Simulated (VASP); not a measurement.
# Ce8O15 (a cell with a defect) in VASP: single point with PBEsol

Aim: the single point of Ce8O15 (a cell with a defect) with PBEsol.

All numbers are computed with VASP 6.6.1; they aren't measurements. Logs are shortened: lines on timing, memory, paths and dates and some standing lists are left out, and cuts for length are marked.

## 1. The cell of the first run

The cell holds a defect, 23 atoms: a = 7.647 Å, b = 7.647 Å, c = 7.647 Å, α = 60.00°, β = 60.00°, γ = 60.00°.

## 2. Single point, PBEsol

INCAR

```
  PREC = Accurate
  ENCUT = 520
  EDIFF = 1E-7
  ISMEAR = 0
  SIGMA = 0.01
  LREAL = Auto
  LASPH = True
  NELM = 80
  ALGO = Normal
  ISIF = 2
  LWAVE = False
  LCHARG = False
  GGA = PS
  NELECT = 184.0
  NBANDS = 110
  LUSENCCL = False
```

KPOINTS

```
Automatic mesh
0
Gamma
  2 2 2
```

POSCAR

```
Ce8O15
1.0
    0.0000000000      5.4073000000      5.4073000000
    5.4073000000      0.0000000000      5.4073000000
    5.4073000000      5.4073000000      0.0000000000
Ce O
8 15
Direct
   -0.0047714713     -0.0047714713     -0.0047714713
   -0.0047714713     -0.0047714713      0.5143144140
   -0.0047714713      0.5143144140     -0.0047714713
    0.0038291239      0.4987236254      0.4987236254
    0.5143144140     -0.0047714713     -0.0047714713
    0.4987236254      0.0038291239      0.4987236254
    0.4987236254      0.4987236254      0.0038291239
    0.4987236254      0.4987236254      0.4987236254
    0.1246700460      0.1246700460      0.6253299540
    0.1246700460      0.6253299540      0.1246700460
    0.1246700460      0.6253299540      0.6253299540
    0.6253299540      0.1246700460      0.1246700460
    0.6253299540      0.1246700460      0.6253299540
    0.6253299540      0.6253299540      0.1246700460
    0.6250000000      0.6250000000      0.6250000000
    0.3750000000      0.3750000000      0.3750000000
    0.3596025886      0.3596025886      0.8903974114
    0.3596025886      0.8903974114      0.3596025886
    0.3596025886      0.8903974114      0.8903974114
    0.8903974114      0.3596025886      0.3596025886
    0.8903974114      0.3596025886      0.8903974114
    0.8903974114      0.8903974114      0.3596025886
    0.8750000000      0.8750000000      0.8750000000
```

Potentials or basis: VASP PAW PBE potentials, release 64 (Ce, O).

Run with:

```console
> cat potpaw_PBE.64/Ce/POTCAR potpaw_PBE.64/O/POTCAR > POTCAR
> mpirun -np 1 vasp_std > vasp.out
```

OUTCAR:

```text
PREC = Accurate
   ENCUT = 520
   EDIFF = 1E-7
   ISMEAR = 0
   LREAL = Auto
   LASPH = True
   NELM = 80
   ISIF = 2
   GGA = PS
   NELECT = 184.0

 ion  position               nearest neighbor table
   1  0.995  0.995  0.995-  23 2.25  21 2.29  22 2.29  19 2.29  10 2.31  12 2.31   9 2.31
   2  0.995  0.995  0.514-  23 2.25  20 2.29  18 2.29  22 2.29   9 2.31  11 2.31  13 2.31
   3  0.995  0.514  0.995-  23 2.25  20 2.29  17 2.29  21 2.29  10 2.31  11 2.31  14 2.31
   4  0.004  0.499  0.499-  16 2.32  11 2.34   9 2.34  10 2.34  15 2.37  21 2.45  22 2.45  20 2.45

   5  0.514  0.995  0.995-  23 2.25  18 2.29  17 2.29  19 2.29  12 2.31  13 2.31  14 2.31
   6  0.499  0.004  0.499-  16 2.32  13 2.34   9 2.34  12 2.34  15 2.37  19 2.45  22 2.45  18 2.45

   7  0.499  0.499  0.004-  16 2.32  14 2.34  10 2.34  12 2.34  15 2.37  19 2.45  21 2.45  17 2.45

   8  0.499  0.499  0.499-  16 2.32  13 2.34  14 2.34  11 2.34  15 2.37  17 2.45  18 2.45  20 2.45

   9  0.125  0.125  0.625-   2 2.31   1 2.31   4 2.34   6 2.34
  10  0.125  0.625  0.125-   3 2.31   1 2.31   4 2.34   7 2.34
  11  0.125  0.625  0.625-   2 2.31   3 2.31   4 2.34   8 2.34
  12  0.625  0.125  0.125-   5 2.31   1 2.31   6 2.34   7 2.34
  13  0.625  0.125  0.625-   2 2.31   5 2.31   6 2.34   8 2.34
  14  0.625  0.625  0.125-   3 2.31   5 2.31   7 2.34   8 2.34
  15  0.625  0.625  0.625-   8 2.37   6 2.37   7 2.37   4 2.37
  16  0.375  0.375  0.375-   4 2.32   6 2.32   7 2.32   8 2.32
  17  0.360  0.360  0.890-   3 2.29   5 2.29   8 2.45   7 2.45
  18  0.360  0.890  0.360-   2 2.29   5 2.29   8 2.45   6 2.45
  19  0.360  0.890  0.890-   1 2.29   5 2.29   6 2.45   7 2.45
  20  0.890  0.360  0.360-   2 2.29   3 2.29   8 2.45   4 2.45
  21  0.890  0.360  0.890-   1 2.29   3 2.29   4 2.45   7 2.45
  22  0.890  0.890  0.360-   1 2.29   2 2.29   4 2.45   6 2.45
  23  0.875  0.875  0.875-   2 2.25   3 2.25   5 2.25   1 2.25

  LATTYP: Found a face centered cubic cell.
 ALAT       =    10.8146000000

  Lattice vectors:

 A1 = (   0.0000000000,   5.4073000000,   5.4073000000)
 A2 = (   5.4073000000,   0.0000000000,   5.4073000000)
 A3 = (   5.4073000000,   5.4073000000,   0.0000000000)

Analysis of symmetry for initial positions (statically):
=====================================================================
 Subroutine PRICEL returns:
 Original cell was already a primitive cell.

 Routine SETGRP: Setting up the symmetry group for a
 face centered cubic supercell.

 Subroutine GETGRP returns: Found 24 space group operations
 (whereof  6 operations were pure point group operations)
 out of a pool of 48 trial point group operations.

The static configuration has the point symmetry C_3v.
 The point group associated with its full space group is T_d .

Analysis of symmetry for dynamics (positions and initial velocities):
=====================================================================
 Subroutine PRICEL returns:
 Original cell was already a primitive cell.

 Routine SETGRP: Setting up the symmetry group for a
 face centered cubic supercell.

 Subroutine GETGRP returns: Found 24 space group operations
 (whereof  6 operations were pure point group operations)
 out of a pool of 48 trial point group operations.

The dynamic configuration has the point symmetry C_3v.
 The point group associated with its full space group is T_d .

 Subroutine INISYM returns: Found 24 space group operations
 (whereof  6 operations are pure point group operations),
 and found     1 'primitive' translations

----------------------------------------------------------------------------------------

                                     Primitive cell

  volume of cell :     316.2069

  direct lattice vectors                    reciprocal lattice vectors
     0.000000000  5.407300000  5.407300000    -0.092467590  0.092467590  0.092467590
     5.407300000  0.000000000  5.407300000     0.092467590 -0.092467590  0.092467590
     5.407300000  5.407300000  0.000000000     0.092467590  0.092467590 -0.092467590

  length of vectors
     7.647076996  7.647076996  7.647076996     0.160158564  0.160158564  0.160158564

  position of ions in fractional coordinates (direct lattice)
     0.995228529  0.995228529  0.995228529
     0.995228529  0.995228529  0.514314414
     0.995228529  0.514314414  0.995228529
     0.003829124  0.498723625  0.498723625
     0.514314414  0.995228529  0.995228529
     0.498723625  0.003829124  0.498723625
[... 15 lines left out ...]
     0.890397411  0.890397411  0.359602589
     0.875000000  0.875000000  0.875000000

  ion indices of the primitive-cell ions
   primitive index   ion index
                 1           1
                 2           2
                 3           3
                 4           4
                 5           5
                 6           6
[... 15 lines left out ...]
                22          22
                23          23

----------------------------------------------------------------------------------------

 KPOINTS: Automatic mesh

Automatic generation of k-mesh.
 Grid dimensions read from file:
 generate k-points for:    2    2    2

 Generating k-lattice:

  Cartesian coordinates                     Fractional coordinates (reciprocal lattice)
    -0.046233795  0.046233795  0.046233795     0.500000000  0.000000000  0.000000000
     0.046233795 -0.046233795  0.046233795     0.000000000  0.500000000  0.000000000
     0.046233795  0.046233795 -0.046233795     0.000000000  0.000000000  0.500000000

  Length of vectors
     0.080079282  0.080079282  0.080079282

  Shift w.r.t. Gamma in fractional coordinates (k-lattice)
     0.000000000  0.000000000  0.000000000

 Subroutine IBZKPT returns following result:
 ===========================================

 Found      3 irreducible k-points:

 Following reciprocal coordinates:
            Coordinates               Weight
  0.000000  0.000000  0.000000      1.000000
  0.500000  0.000000  0.000000      4.000000
  0.500000  0.500000  0.000000      3.000000
   k-points           NKPTS =      3   k-points in BZ     NKDIM =      3   number of bands    NBANDS=    110
   number of dos      NEDOS =    301   number of ions     NIONS =     23
   total plane-waves  NPLWV = 216000
   dimension x,y,z NGX =    60 NGY =   60 NGZ =   60
   dimension x,y,z NGXF=   120 NGYF=  120 NGZF=  120
   ions per type =               8  15
   NGX,Y,Z   is equivalent  to a cutoff of  13.04, 13.04, 13.04 a.u.
   NGXF,Y,Z  is equivalent  to a cutoff of  26.09, 26.09, 26.09 a.u.
 SYSTEM =  unknown system
   PREC   = accura    normal or accurate (medium, high low for compatibility)
   ISTART =      0    job   : 0-new  1-cont  2-samecut
   ICHARG =      2    charge: 1-file 2-atom 10-const
   ISPIN  =      1    spin polarized calculation?
   LNONCOLLINEAR =      F non collinear calculations
   LSORBIT =      F    spin-orbit coupling
   LASPH  =      T    aspherical Exc in radial PAW
   ENCUT  =  520.0 eV  38.22 Ry    6.18 a.u.  14.22 14.22 14.22*2*pi/ulx,y,z
   NELM   =     80;   NELMIN=  2; NELMDL= -5     # of ELM steps
   EDIFF  = 0.1E-06   stopping-criterion for ELM
   LREAL  =      T    real-space projection
   EDIFFG = 0.1E-05   stopping-criterion for IOM
   NSW    =      0    number of steps for IOM
   IBRION =     -1    ionic relax: 0-MD 1-quasi-New 2-CG
   NFREE  =      0    steps in history (QN), initial steepest desc. (CG)
   ISIF   =      2    stress and relaxation
   ISYM   =      2    0-nonsym 1-usesym 2-fastsym
   POTIM  = 0.5000    time-step for ionic-motion
   TEBEG  =    0.0;   TEEND  =   0.0 temperature during run
   PSTRESS=    0.0 pullay stress
   NELECT =     184.0000    total number of electrons
   NUPDOWN=      -1.0000    fix difference up-down
   EMIN   =  10.00;   EMAX   =-10.00  energy-range for DOS
   EFERMI =   0.00;   METHOD = LEGACY
   ISMEAR =     0;   SIGMA  =   0.01  broadening in eV -4-tet -1-fermi 0-gaus
   EFERMI_NEDOS =   21; number of points for ismear=-14 and -15
   IALGO  =     38    algorithm
   IMIX   =      4    mixing-type and parameters
     AMIX     =   0.40;   BMIX     =  1.00
     AMIX_MAG =   1.60;   BMIX_MAG =  1.00
  volume/ion in A,a.u.               =      13.75        92.78
  Fermi-wavevector in a.u.,A,eV,Ry     =   1.366754  2.582790 25.415902  1.868016
  Thomas-Fermi vector in A             =   2.492867
   LORBIT       =      0    0 simple, 1 ext, 2 COOP (PROOUT), +10 PAW based schemes
   GGA     = PS    functional components
   LHFCALC =     F    Hartree Fock is set to
   AEXX    =    0.0000 exact exchange contribution
   IVDW    =     0    specifies the selected vdW correction
   LEPSILON=     F    determine dielectric tensor
   LRPA    =     F    only Hartree local field effects (RPA)
 non-spin polarized calculation
 Gauss-broadening in eV      SIGMA  =   0.01
  energy-cutoff  :      520.00
  volume of cell :      316.21
 maximum number of plane-waves:      8609
 NGX is ok and might be reduce to    60
   NGX = 29   NGY = 29   NGZ = 29

 number of electron     183.9999961 magnetization

 Free energy of the ion-electron system (eV)
  ---------------------------------------------------
  ext. energy  EPLUGINS =         0.00000000
  ---------------------------------------------------
  free energy    TOTEN  =      -225.54628312 eV

  energy without entropy =     -225.54628312  energy(sigma->0) =     -225.54628312

 E-fermi :   5.1194     XC(G=0): -11.3387

 val. band max:        5.0324801286   @ k =   0.5000   0.5000   0.0000
 cond. band min:       6.8845825086   @ k =   0.0000   0.0000   0.0000
 fundamental gap:      1.8521023800
 Fermi energy:         5.1194093410

 k-point     1 :       0.0000    0.0000    0.0000
  band No.  band energies     occupation
      1     -27.3761      2.00000
      2     -27.1859      2.00000
      3     -27.1859      2.00000
      4     -27.1859      2.00000
      5     -27.1374      2.00000
      6     -27.0317      2.00000
[... 96 lines left out ...]
    103       7.0198      0.00000
    104       7.0198      0.00000

 k-point     2 :       0.5000    0.0000    0.0000
  band No.  band energies     occupation
      1     -27.2994      2.00000
      2     -27.2549      2.00000
      3     -27.1776      2.00000
      4     -27.1776      2.00000
      5     -27.1274      2.00000
      6     -27.0539      2.00000
[... 96 lines left out ...]
    103       7.0711      0.00000
    104       7.0712      0.00000

 k-point     3 :       0.5000    0.5000    0.0000
  band No.  band energies     occupation
      1     -27.2701      2.00000
      2     -27.2434      2.00000
      3     -27.1864      2.00000
      4     -27.1864      2.00000
      5     -27.1460      2.00000
      6     -27.0786      2.00000
[... 96 lines left out ...]
    103       7.0798      0.00000
    104       7.0798      0.00000
 [bands above 104 left out]

------------------------ aborting loop because EDIFF is reached ----------------------------------------

  FORCE on cell =-STRESS in cart. coord.  units (eV):
  Direction    XX          YY          ZZ          XY          YZ          ZX
  --------------------------------------------------------------------------------------
  -------------------------------------------------------------------------------------
  Total      -22.9369286    -22.9369286    -22.9369286     -0.0000000     -0.0000000      0.0000000
  in kB     -116.2182827   -116.2182827   -116.2182827     -0.0000000     -0.0000000      0.0000000
  external PRESSURE =    -116.2182827 kB  Pullay stress =       0.0000000 kB

 VOLUME and BASIS-vectors are now :
 -----------------------------------------------------------------------------
  energy-cutoff  :      520.00
  volume of cell :      316.21
      direct lattice vectors                 reciprocal lattice vectors
     0.000000000  5.407300000  5.407300000    -0.092467590  0.092467590  0.092467590
     5.407300000  0.000000000  5.407300000     0.092467590 -0.092467590  0.092467590
     5.407300000  5.407300000  0.000000000     0.092467590  0.092467590 -0.092467590

 POSITION                                       TOTAL-FORCE (eV/Angst)
 -----------------------------------------------------------------------------------
     10.76300     10.76300     10.76300         0.004965      0.004965      0.004965
      8.16255      8.16255     10.76300        -0.004965     -0.004965      0.004965
      8.16255     10.76300      8.16255        -0.004965      0.004965     -0.004965
      5.39350      2.71745      2.71745         0.011281     -0.011281     -0.011281
     10.76300      8.16255      8.16255         0.004965     -0.004965     -0.004965
      2.71745      5.39350      2.71745        -0.011281      0.011281     -0.011281
[... 15 lines left out ...]
      6.75913      6.75913      9.62929        -0.000000     -0.000000      0.003743
      9.46278      9.46278      9.46278        -0.000000     -0.000000     -0.000000
 -----------------------------------------------------------------------------------
    total drift:                                0.000005      0.000005      0.000005

  FREE ENERGIE OF THE ION-ELECTRON SYSTEM (eV)
  ---------------------------------------------------
  free  energy   TOTEN  =      -225.5462831155 eV

  energy  without entropy=     -225.5462831155  energy(sigma->0) =     -225.54628312
```

Run time: 2.3 min. Hardware: 1 × NVIDIA H100 80GB with 1 thread of AMD EPYC 7R13 (Zen 3), shared host; peak memory 1.5 GiB.

What came out:

```
Free energy   : -225.5463 eV
Largest force : 0.020 eV/Å
```

Forces in eV/Å, atoms in the order of the input:
```
Ce   0.005  0.005  0.005
Ce  -0.005 -0.005  0.005
Ce  -0.005  0.005 -0.005
Ce   0.011 -0.011 -0.011
Ce   0.005 -0.005 -0.005
Ce  -0.011  0.011 -0.011
Ce  -0.011 -0.011  0.011
Ce   0.011  0.011  0.011
O    0.000  0.000  0.001
O    0.000  0.001  0.000
O   -0.001  0.000  0.000
O    0.001  0.000  0.000
O    0.000 -0.001  0.000
O    0.000  0.000 -0.001
O    0.000  0.000  0.000
O    0.000  0.000  0.000
O    0.000  0.000 -0.004
O    0.000 -0.004  0.000
O    0.004  0.000  0.000
O   -0.004  0.000  0.000
O    0.000  0.004  0.000
O    0.000  0.000  0.004
O    0.000  0.000  0.000
```

Caveat: the k points lie up to 0.50 Å⁻¹ apart; the cell carries a net charge on a neutralising background, which shifts energy and pressure; the cell is charged against a uniform background, so pressure and absolute levels hang on convention; the PAW data sets were made with another functional, which shifts forces and pressure a little; spin-orbit coupling is left out, which moves the levels of the heavy elements; semilocal functionals describe open f shells poorly, which spoils levels, moments and volumes.
